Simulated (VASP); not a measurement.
# CeNi (Fm-3m) in VASP: single point with r2SCAN

Aim: the single point of CeNi with r2SCAN.

Everything below comes from runs of VASP 6.6.1. Logs are shortened: lines on timing, memory, paths and dates and some standing lists are left out, and cuts for length are marked.

## Step 1: The cell of the first run

It takes space group Fm-3m (No. 225, cubic). The conventional cell has a = 5.547 Å, b = 5.547 Å, c = 5.547 Å, α = 90.00°, β = 90.00°, γ = 90.00°. Within 3.7 Å of Ce (site symmetry m-3m) lie 6 Ni at 2.77 Å. Within 3.7 Å of Ni (site symmetry m-3m) lie 6 Ce at 2.77 Å.

## Step 2: Single point, r2SCAN

Input file POSCAR:

```
CeNi
1.0
    0.0000000000      2.7734326823      2.7734326823
    2.7734326823      0.0000000000      2.7734326823
    2.7734326823      2.7734326823      0.0000000000
Ce Ni
1 1
Direct
    0.0000000000      0.0000000000      0.0000000000
    0.5000000000      0.5000000000      0.5000000000
```

Input file INCAR.step1:

```
SYSTEM = CeNi
ALGO = Normal ; EDIFF = 1E-5
ENCUT = 800 ; GGA = PE
GGA_COMPAT = .False. ; ISMEAR = 1
LASPH = .True. ; LCHARG = .False.
LMAXMIX = 6 ; LREAL = .False.
LWAVE = .True. ; NBANDS = 18
NELM = 200 ; PREC = Accurate
SIGMA = 0.05
```

Input file INCAR.step2:

```
SYSTEM = CeNi
ALGO = Normal ; EDIFF = 1E-6
ENCUT = 800 ; GGA_COMPAT = .False.
ISIF = 2 ; ISMEAR = 1
ISTART = 1 ; LASPH = .True.
LCHARG = .True. ; LELF = .True.
LMAXMIX = 6 ; LMIXTAU = .True.
LREAL = .False. ; LVHAR = .True.
LWAVE = .False. ; METAGGA = R2SCAN
NBANDS = 18 ; NELM = 200
PREC = Accurate ; SIGMA = 0.05
```

Input file KPOINTS:

```
k-points
0
Gamma
  6 6 6
  0 0 0
```

Potentials or basis: VASP PAW PBE potentials, release 64 (Ce, Ni).

Run with:

```sh
> cat potpaw_PBE.64/Ce/POTCAR potpaw_PBE.64/Ni/POTCAR > POTCAR
> cp INCAR.step1 INCAR
> mpirun -np 1 vasp_std > vasp.out
> cp INCAR.step2 INCAR
> mpirun -np 1 vasp_std > vasp.out
```

OUTCAR:

```text
SYSTEM = CeNi
   EDIFF = 1E-6
   ENCUT = 800
   ISIF = 2
   ISMEAR = 1
   ISTART = 1
   LASPH = .True.
   LREAL = .False.
   METAGGA = R2SCAN
   NELM = 200
   PREC = Accurate

 ion  position               nearest neighbor table
   1  0.000  0.000  0.000-   2 2.77   2 2.77   2 2.77   2 2.77   2 2.77   2 2.77
   2  0.500  0.500  0.500-   1 2.77   1 2.77   1 2.77   1 2.77   1 2.77   1 2.77

  LATTYP: Found a face centered cubic cell.
 ALAT       =     5.5468653646

  Lattice vectors:

 A1 = (   0.0000000000,   2.7734326823,   2.7734326823)
 A2 = (   2.7734326823,   0.0000000000,   2.7734326823)
 A3 = (   2.7734326823,   2.7734326823,   0.0000000000)

Analysis of symmetry for initial positions (statically):
=====================================================================
 Subroutine PRICEL returns:
 Original cell was already a primitive cell.

 Routine SETGRP: Setting up the symmetry group for a
 face centered cubic supercell.

 Subroutine GETGRP returns: Found 48 space group operations
 (whereof 48 operations were pure point group operations)
 out of a pool of 48 trial point group operations.

The static configuration has the point symmetry O_h .

Analysis of symmetry for dynamics (positions and initial velocities):
=====================================================================
 Subroutine PRICEL returns:
 Original cell was already a primitive cell.

 Routine SETGRP: Setting up the symmetry group for a
 face centered cubic supercell.

 Subroutine GETGRP returns: Found 48 space group operations
 (whereof 48 operations were pure point group operations)
 out of a pool of 48 trial point group operations.

The dynamic configuration has the point symmetry O_h .

 Subroutine INISYM returns: Found 48 space group operations
 (whereof 48 operations are pure point group operations),
 and found     1 'primitive' translations

----------------------------------------------------------------------------------------

                                     Primitive cell

  volume of cell :      42.6661

  direct lattice vectors                    reciprocal lattice vectors
     0.000000000  2.773432682  2.773432682    -0.180282003  0.180282003  0.180282003
     2.773432682  0.000000000  2.773432682     0.180282003 -0.180282003  0.180282003
     2.773432682  2.773432682  0.000000000     0.180282003  0.180282003 -0.180282003

  length of vectors
     3.922226114  3.922226114  3.922226114     0.312257589  0.312257589  0.312257589

  position of ions in fractional coordinates (direct lattice)
     0.000000000  0.000000000  0.000000000
     0.500000000  0.500000000  0.500000000

  ion indices of the primitive-cell ions
   primitive index   ion index
                 1           1
                 2           2

----------------------------------------------------------------------------------------

 KPOINTS: k-points

Automatic generation of k-mesh.
 Grid dimensions read from file:
 generate k-points for:    6    6    6

 Generating k-lattice:

  Cartesian coordinates                     Fractional coordinates (reciprocal lattice)
    -0.030047001  0.030047001  0.030047001     0.166666667  0.000000000  0.000000000
     0.030047001 -0.030047001  0.030047001     0.000000000  0.166666667  0.000000000
     0.030047001  0.030047001 -0.030047001     0.000000000  0.000000000  0.166666667

  Length of vectors
     0.052042932  0.052042932  0.052042932

  Shift w.r.t. Gamma in fractional coordinates (k-lattice)
     0.000000000  0.000000000  0.000000000

 Subroutine IBZKPT returns following result:
 ===========================================

 Found     16 irreducible k-points:

 Following reciprocal coordinates:
            Coordinates               Weight
  0.000000  0.000000  0.000000      1.000000
  0.166667  0.000000  0.000000      8.000000
  0.333333  0.000000  0.000000      8.000000
  0.500000  0.000000  0.000000      4.000000
  0.166667  0.166667  0.000000      6.000000
  0.333333  0.166667  0.000000     24.000000
[... 8 lines left out ...]
 -0.333333  0.333333  0.166667     24.000000
 -0.333333  0.500000  0.166667     12.000000
   k-points           NKPTS =     16   k-points in BZ     NKDIM =     16   number of bands    NBANDS=     18
   number of dos      NEDOS =    301   number of ions     NIONS =      2
   total plane-waves  NPLWV =  46656
   dimension x,y,z NGX =    36 NGY =   36 NGZ =   36
   dimension x,y,z NGXF=    72 NGYF=   72 NGZF=   72
   ions per type =               1   1
   NGX,Y,Z   is equivalent  to a cutoff of  15.26, 15.26, 15.26 a.u.
   NGXF,Y,Z  is equivalent  to a cutoff of  30.52, 30.52, 30.52 a.u.
 SYSTEM =  CeNi
   PREC   = accura    normal or accurate (medium, high low for compatibility)
   ISTART =      1    job   : 0-new  1-cont  2-samecut
   ICHARG =      0    charge: 1-file 2-atom 10-const
   ISPIN  =      1    spin polarized calculation?
   LNONCOLLINEAR =      F non collinear calculations
   LSORBIT =      F    spin-orbit coupling
   LASPH  =      T    aspherical Exc in radial PAW
   ENCUT  =  800.0 eV  58.80 Ry    7.67 a.u.   9.05  9.05  9.05*2*pi/ulx,y,z
   NELM   =    200;   NELMIN=  2; NELMDL=  0     # of ELM steps
   EDIFF  = 0.1E-05   stopping-criterion for ELM
   LREAL  =      F    real-space projection
   EDIFFG = 0.1E-04   stopping-criterion for IOM
   NSW    =      0    number of steps for IOM
   IBRION =     -1    ionic relax: 0-MD 1-quasi-New 2-CG
   NFREE  =      0    steps in history (QN), initial steepest desc. (CG)
   ISIF   =      2    stress and relaxation
   ISYM   =      2    0-nonsym 1-usesym 2-fastsym
   POTIM  = 0.5000    time-step for ionic-motion
   TEBEG  =    0.0;   TEEND  =   0.0 temperature during run
   PSTRESS=    0.0 pullay stress
   NELECT =      22.0000    total number of electrons
   NUPDOWN=      -1.0000    fix difference up-down
   EMIN   =  10.00;   EMAX   =-10.00  energy-range for DOS
   EFERMI =   0.00;   METHOD = LEGACY
   ISMEAR =     1;   SIGMA  =   0.05  broadening in eV -4-tet -1-fermi 0-gaus
   EFERMI_NEDOS =   21; number of points for ismear=-14 and -15
   IALGO  =     38    algorithm
   IMIX   =      4    mixing-type and parameters
     AMIX     =   0.40;   BMIX     =  1.00
     AMIX_MAG =   1.60;   BMIX_MAG =  1.00
  volume/ion in A,a.u.               =      21.33       143.96
  Fermi-wavevector in a.u.,A,eV,Ry     =   1.312768  2.480772 23.447746  1.723361
  Thomas-Fermi vector in A             =   2.443138
   LORBIT       =      0    0 simple, 1 ext, 2 COOP (PROOUT), +10 PAW based schemes
   METAGGA = R2SCAN    functional components
   LHFCALC =     F    Hartree Fock is set to
   AEXX    =    0.0000 exact exchange contribution
   IVDW    =     0    specifies the selected vdW correction
   LEPSILON=     F    determine dielectric tensor
   LRPA    =     F    only Hartree local field effects (RPA)
 non-spin polarized calculation
 Methfessel and Paxton  Order N= 1 SIGMA  =   0.05
  energy-cutoff  :      800.00
  volume of cell :       42.67
 maximum number of plane-waves:      2210
   NGX = 19   NGY = 19   NGZ = 19

 number of electron      22.0000002 magnetization

 Free energy of the ion-electron system (eV)
  ---------------------------------------------------
  ext. energy  EPLUGINS =         0.00000000
  ---------------------------------------------------
  free energy    TOTEN  =       -42.97249955 eV

  energy without entropy =      -42.97095658  energy(sigma->0) =      -42.97198523

 E-fermi :   8.2696     XC(G=0): -11.8504

 val. band max:        8.2654947012   @ k =   0.5000   0.3333   0.0000
 cond. band min:       8.2873648160   @ k =  -0.3333   0.1667   0.0000
 fundamental gap:      0.0218701148
 Fermi energy:         8.2696036048

 k-point     1 :       0.0000    0.0000    0.0000
  band No.  band energies     occupation
      1     -27.7627      2.00000
      2      -9.7087      2.00000
      3      -9.7087      2.00000
      4      -9.7087      2.00000
      5       2.8437      2.00000
      6       4.9838      2.00000
[... 10 lines left out ...]
     17       8.8432     -0.00000
     18      10.9219      0.00000

 k-point     2 :       0.1667    0.0000    0.0000
  band No.  band energies     occupation
      1     -27.7369      2.00000
      2      -9.9637      2.00000
      3      -9.7482      2.00000
      4      -9.7482      2.00000
      5       3.5361      2.00000
      6       5.1733      2.00000
[... 10 lines left out ...]
     17       8.8466     -0.00000
     18      10.2226      0.00000

 k-point     3 :       0.3333    0.0000    0.0000
  band No.  band energies     occupation
      1     -27.6847      2.00000
      2     -10.4329      2.00000
      3      -9.8256      2.00000
      4      -9.8256      2.00000
      5       4.9243      2.00000
      6       5.5074      2.00000
[... 10 lines left out ...]
     17       8.8532     -0.00000
     18       9.4289      0.00000

 k-point     4 :       0.5000    0.0000    0.0000
  band No.  band energies     occupation
      1     -27.6582      2.00000
      2     -10.6509      2.00000
      3      -9.8635      2.00000
      4      -9.8635      2.00000
      5       5.6503      2.00000
      6       5.6825      2.00000
[... 207 lines left out ...]
      4      -9.9325      2.00000
      5       4.9666      2.00000
      6       5.0122      2.00000
[... 10 lines left out ...]
     17       8.8524     -0.00000
     18       8.9516     -0.00000

 k-point    15 :      -0.3333    0.3333    0.1667
  band No.  band energies     occupation
      1     -27.6367      2.00000
      2     -10.4196      2.00000
      3     -10.1816      2.00000
      4      -9.9866      2.00000
      5       5.2363      2.00000
      6       5.3502      2.00000
[... 10 lines left out ...]
     17       8.8133     -0.00000
     18       8.9687     -0.00000

 k-point    16 :      -0.3333    0.5000    0.1667
  band No.  band energies     occupation
      1     -27.6300      2.00000
      2     -10.4036      2.00000
      3     -10.1561      2.00000
      4     -10.0716      2.00000
      5       4.8125      2.00000
      6       4.8197      2.00000
[... 10 lines left out ...]
     17       8.8512     -0.00000
     18       9.4089      0.00000

------------------------ aborting loop because EDIFF is reached ----------------------------------------

  FORCE on cell =-STRESS in cart. coord.  units (eV):
  Direction    XX          YY          ZZ          XY          YZ          ZX
  --------------------------------------------------------------------------------------
  -------------------------------------------------------------------------------------
  Total        0.0336630      0.0336630      0.0336630      0.0000000      0.0000000      0.0000000
  in kB        1.2640970      1.2640970      1.2640970      0.0000000      0.0000000      0.0000000
  external PRESSURE =       1.2640970 kB  Pullay stress =       0.0000000 kB

 VOLUME and BASIS-vectors are now :
 -----------------------------------------------------------------------------
  energy-cutoff  :      800.00
  volume of cell :       42.67
      direct lattice vectors                 reciprocal lattice vectors
     0.000000000  2.773432682  2.773432682    -0.180282003  0.180282003  0.180282003
     2.773432682  0.000000000  2.773432682     0.180282003 -0.180282003  0.180282003
     2.773432682  2.773432682  0.000000000     0.180282003  0.180282003 -0.180282003

 POSITION                                       TOTAL-FORCE (eV/Angst)
 -----------------------------------------------------------------------------------
      0.00000      0.00000      0.00000         0.000000     -0.000000     -0.000000
      2.77343      2.77343      2.77343         0.000000      0.000000      0.000000
 -----------------------------------------------------------------------------------
    total drift:                                0.000000      0.000000      0.000000

  FREE ENERGIE OF THE ION-ELECTRON SYSTEM (eV)
  ---------------------------------------------------
  free  energy   TOTEN  =       -42.9724995514 eV

  energy  without entropy=      -42.9709565765  energy(sigma->0) =      -42.97198523
```

Wall time 2.5 min (1 thread of Intel Xeon (Emerald Rapids), shared host); peak memory 0.25 GiB.

What came out:

| Quantity | Value |
| --- | --- |
| Free energy | -42.9725 eV |
| Pressure | 0.1 GPa |
| Band gap on the k mesh | zero (bands 11 and 12 overlap by 0.23 eV) |

Caveat: the PAW data sets were made with another functional, which shifts forces and pressure a little; spin-orbit coupling is left out, which moves the levels of the heavy elements; semilocal functionals describe open f shells poorly, which spoils levels, moments and volumes. Spin polarisation is off, so any magnetic state and its effect on volume and gap are missing.

The gap in the log of VASP goes by the Fermi energy; the results here count the filled bands.